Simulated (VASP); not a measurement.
Computed with PBEsol GGA, VASP's PBE PAW potentials (set 64) (plane waves; VASP).

Gaps are without spin-orbit coupling.

Problem. Order these relaxed crystals by band gap, smallest first: Al2CdS4, I-4 (82); Mg2Si, Fm-3m (225); SrTe, Fm-3m (225); InSe, R3m (160).

Solution. Mg2Si, Fm-3m (225) (0.10 eV), InSe, R3m (160) (0.38 eV), SrTe, Fm-3m (225) (1.55 eV), Al2CdS4, I-4 (82) (2.86 eV)
